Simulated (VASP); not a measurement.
Given:

```
CELL_PARAMETERS angstrom
      0.00000     2.02273     2.02273
      2.02273     0.00000     2.02273
      2.02273     2.02273     0.00000
ATOMIC_POSITIONS crystal
  Ag 0.00000 0.00000 0.00000
```

Method: PBEsol GGA, VASP's PBE PAW potentials (set 64) (plane waves; VASP). Run with 480 eV cut-off, 18×18×18 Γ-centred mesh, first-order Methfessel-Paxton smearing of 0.10 eV, potentials Ag.

Each row applies one change to this cell, which was relaxed at other settings and keeps the small stress of the first row; at a fixed cut-off the stress holds a Pulay part, so it need not integrate to ΔE exactly. Stress is in GPa, positive when the cell is compressed.

```
change                      ΔE (meV/atom)    σxx    σyy    σzz  largest shear component, with its sign (GPa)  largest force (eV/Å)
--------------------------  -------------  -----  -----  -----  --------------------------------------------  --------------------
none                                  0.0   0.67   0.67   0.67                                          0.00                 0.000
isotropic strain of +0.5 %            0.3  -1.09  -1.09  -1.09                                          0.00                 0.000
isotropic strain of -0.5 %            2.5   2.60   2.60   2.60                                          0.00                 0.000
isotropic strain of +1.0 %            3.3  -2.71  -2.71  -2.71                                          0.00                 0.000
isotropic strain of -1.0 %            8.1   4.71   4.71   4.71                                          0.00                 0.000
isotropic strain of +1.5 %            8.8  -4.18  -4.18  -4.18                                          0.00                 0.000
isotropic strain of -1.5 %           16.9   7.01   7.01   7.01                                          0.00                 0.000
isotropic strain of +2.0 %           16.5  -5.51  -5.51  -5.51                                          0.00                 0.000
isotropic strain of -2.0 %           29.2   9.52   9.52   9.52                                          0.00                 0.000
isotropic strain of +2.5 %           26.5  -6.73  -6.73  -6.73                                          0.00                 0.000
isotropic strain of -2.5 %           45.3  12.24  12.24  12.24                                          0.00                 0.000
isotropic strain of +3.0 %           38.4  -7.82  -7.82  -7.82                                          0.00                 0.000
isotropic strain of -3.0 %           65.4  15.21  15.21  15.21                                          0.00                 0.000
```

Failed runs are left out, and for metals the shear rows, which the mesh's noise covers.

The compound is Ag in the fcc structure.
